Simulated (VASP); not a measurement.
Output of a VASP run:

File OSZICAR:
```
       N       E                     dE             d eps       ncg     rms          rms(c)
DAV:   1     0.109595329324E+04    0.10960E+04   -0.35919E+04  2016   0.224E+03
DAV:   2     0.143485875963E+03   -0.95247E+03   -0.92113E+03  2112   0.623E+02
DAV:   3    -0.495906604402E+02   -0.19308E+03   -0.18882E+03  2124   0.240E+02
DAV:   4    -0.628733665039E+02   -0.13283E+02   -0.13153E+02  2424   0.690E+01
DAV:   5    -0.632182660863E+02   -0.34490E+00   -0.34404E+00  2312   0.119E+01    0.210E+01
DAV:   6    -0.540775968018E+02    0.91407E+01   -0.31478E+01  3756   0.963E+01    0.115E+01
DAV:   7    -0.547691510101E+02   -0.69155E+00   -0.84581E+00  2136   0.154E+01    0.678E+00
DAV:   8    -0.547519525302E+02    0.17198E-01   -0.15029E+00  2684   0.874E+00    0.282E+00
DAV:   9    -0.546803148423E+02    0.71638E-01   -0.20840E-01  2936   0.446E+00    0.727E-01
DAV:  10    -0.546751269209E+02    0.51879E-02   -0.59707E-02  2656   0.144E+00    0.154E-01
DAV:  11    -0.546757227745E+02   -0.59585E-03   -0.36758E-03  2400   0.426E-01    0.955E-02
DAV:  12    -0.546757683828E+02   -0.45608E-04   -0.50219E-04  2232   0.291E-01    0.390E-02
DAV:  13    -0.546757793659E+02   -0.10983E-04   -0.64073E-05  2600   0.541E-02    0.353E-02
DAV:  14    -0.546757694439E+02    0.99220E-05   -0.55210E-05  2568   0.594E-02    0.186E-02
DAV:  15    -0.546757684737E+02    0.97019E-06   -0.76180E-06  2096   0.377E-02
   1 F= -.54675768E+02 E0= -.54675768E+02  d E =-.401186E-12
```

File OUTCAR:
```
------------------------ aborting loop because EDIFF is reached ----------------------------------------
  FORCE on cell =-STRESS in cart. coord.  units (eV):
  Direction    XX          YY          ZZ          XY          YZ          ZX
  --------------------------------------------------------------------------------------
  Total       -7.6161658     -7.6161669     -6.2531815     -0.0000000      0.0000000      0.0000000
  in kB     -103.7886987   -103.7887134    -85.2147375     -0.0000000      0.0000000      0.0000000
  external PRESSURE =     -97.5973832 kB  Pullay stress =       0.0000000 kB
  volume of cell :      117.57
      direct lattice vectors                 reciprocal lattice vectors
     2.675445000  1.544669000  4.741483000     0.186884799  0.107897981  0.070301493
    -2.675445000  1.544669000  4.741483000    -0.186884799  0.107897981  0.070301493
     0.000000000 -3.089338000  4.741483000     0.000000000 -0.215795962  0.070301493
  FREE ENERGIE OF THE ION-ELECTRON SYSTEM (eV)
  ---------------------------------------------------
  free  energy   TOTEN  =       -54.6757684737 eV

  energy  without entropy=      -54.6757684737  energy(sigma->0) =      -54.67576847
```
(Selected blocks of OUTCAR.)

File POSCAR:
```
ZnSnO3
1
    2.6754450000     1.5446690000     4.7414830000
   -2.6754450000     1.5446690000     4.7414830000
    0.0000000000    -3.0893380000     4.7414830000
Zn Sn O
2 2 6
Direct
  0.2840700000   0.2840700000   0.2840700000
  0.7840700000   0.7840700000   0.7840700000
  0.0018400000   0.0018400000   0.0018400000
  0.5018400000   0.5018400000   0.5018400000
  0.8927700000   0.2128100000   0.6071000000
  0.6071000000   0.8927700000   0.2128100000
  0.2128100000   0.6071000000   0.8927700000
  0.1071000000   0.7128100000   0.3927700000
  0.7128100000   0.3927700000   0.1071000000
  0.3927700000   0.1071000000   0.7128100000
```

Problem. Write an INCAR and KPOINTS that could have produced this output.

Solution. One answer among several that fit: the input of the run itself, PBE GGA + U (Dudarev), plane waves, VASP's PBE PAW potentials (set 64).

### KPOINTS
```
Automatic mesh
0
Gamma
  5 5 5
0 0 0
```

### INCAR
```
ALGO = Normal
EDIFF = 1E-6
ENCUT = 400
GGA = PE
ISIF = 2
ISMEAR = -1
LASPH = T
LCHARG = F
LDAU = T
LDAUJ = 0 0 0
LDAUL = 2 -1 -1
LDAUTYPE = 2
LDAUU = 7.0 0 0
LMAXMIX = 4
LREAL = F
LWAVE = F
NELM = 100
PREC = Accurate
SIGMA = 0.02
SYSTEM = ZnSnO3
```

POTCAR, in this order: Zn Sn_d O (PBE.64 set). Program: vasp_std.

At this cut-off the stress carries a Pulay error, which pulls relaxed volumes low.

The structure comes from a computed database's ZnSnO3 entry; how it stands against other phases isn't given here. The cell was not relaxed at this level. The run is one of a series of settings (LDAU = .TRUE., LDAUJ = 0 0 0, LDAUL = 2 -1 -1, LDAUTYPE = 2, LDAUU = 7.0 0 0 against the base run), some of them coarse on purpose.
